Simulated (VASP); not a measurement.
OSZICAR of a VASP run on Nb$_{3}$Si (space group Pm-3n):

File OSZICAR:
```
       N       E                     dE             d eps       ncg     rms          rms(c)
DAV:   1     0.820296765024E+03    0.82030E+03   -0.42714E+04  2048   0.148E+03
DAV:   2    -0.114284524794E+03   -0.93458E+03   -0.91876E+03  2368   0.617E+02
DAV:   3    -0.201889559542E+03   -0.87605E+02   -0.85991E+02  3440   0.126E+02
DAV:   4    -0.209725537675E+03   -0.78360E+01   -0.76980E+01  3528   0.341E+01
DAV:   5    -0.210425358524E+03   -0.69982E+00   -0.69637E+00  3344   0.967E+00    0.283E+01
DAV:   6    -0.175530686448E+03    0.34895E+02   -0.22628E+01  3072   0.340E+01    0.567E+00
DAV:   7    -0.165020433645E+03    0.10510E+02   -0.46955E+00  2400   0.112E+01    0.310E+00
DAV:   8    -0.171958996017E+03   -0.69386E+01   -0.38893E+00  2408   0.987E+00    0.168E+00
DAV:   9    -0.169933178517E+03    0.20258E+01   -0.61554E-01  2480   0.511E+00    0.961E-01
DAV:  10    -0.169208074079E+03    0.72510E+00   -0.26504E-01  3032   0.201E+00    0.748E-01
DAV:  11    -0.169514394220E+03   -0.30632E+00   -0.36925E-02  2528   0.130E+00    0.642E-01
DAV:  12    -0.169669847284E+03   -0.15545E+00   -0.20911E-02  2352   0.913E-01    0.301E-01
DAV:  13    -0.169860519300E+03   -0.19067E+00   -0.73891E-02  2256   0.177E+00    0.146E-01
DAV:  14    -0.169850943494E+03    0.95758E-02   -0.15345E-02  2528   0.758E-01    0.993E-02
DAV:  15    -0.169850724073E+03    0.21942E-03   -0.16655E-03  3736   0.203E-01    0.166E-01
DAV:  16    -0.169851890600E+03   -0.11665E-02   -0.23727E-04  2432   0.933E-02    0.179E-01
DAV:  17    -0.169852580470E+03   -0.68987E-03   -0.46307E-04  2416   0.122E-01    0.118E-01
DAV:  18    -0.169852555628E+03    0.24842E-04   -0.12121E-04  2808   0.501E-02    0.921E-02
DAV:  19    -0.169852546182E+03    0.94467E-05   -0.11634E-05  3392   0.138E-02    0.820E-02
DAV:  20    -0.169852542505E+03    0.36763E-05   -0.21667E-05  2360   0.286E-02    0.647E-02
DAV:  21    -0.169852533017E+03    0.94883E-05   -0.80773E-05  2376   0.277E-02    0.174E-02
DAV:  22    -0.169852536362E+03   -0.33451E-05   -0.12380E-05  3072   0.157E-02    0.694E-03
DAV:  23    -0.169852537983E+03   -0.16204E-05   -0.43002E-07  2120   0.339E-03    0.721E-03
DAV:  24    -0.169852539082E+03   -0.10995E-05   -0.54691E-07  2304   0.467E-03    0.684E-03
DAV:  25    -0.169852546151E+03   -0.70686E-05   -0.81647E-07  2328   0.375E-03    0.572E-03
DAV:  26    -0.169852545431E+03    0.72003E-06   -0.15226E-07  1464   0.250E-03    0.328E-03
DAV:  27    -0.169852545518E+03   -0.87182E-07   -0.30641E-08  1344   0.121E-03
   1 F= -.16985255E+03 E0= -.16985255E+03  d E =0.000000E+00
       N       E                     dE             ncg
       N       E                     dE             ncg
       N       E                     dE             ncg
```

Question: Which electronic solver shows in the log?

Answer: It is blocked Davidson (ALGO = Normal, or the opening steps of other solvers). The INCAR had ALGO = Normal.

Question: Can the final energy be trusted as converged?

Answer: The calculation finished and met its thresholds. It stopped with EDIFF = 1E-7, NELM = 100 (r2SCAN meta-GGA, plane waves, VASP's PBE PAW potentials (set 64)).

The structure comes from a computed database's Nb3Si entry (Pm-3n); how it stands against other phases isn't given here. It was relaxed first.
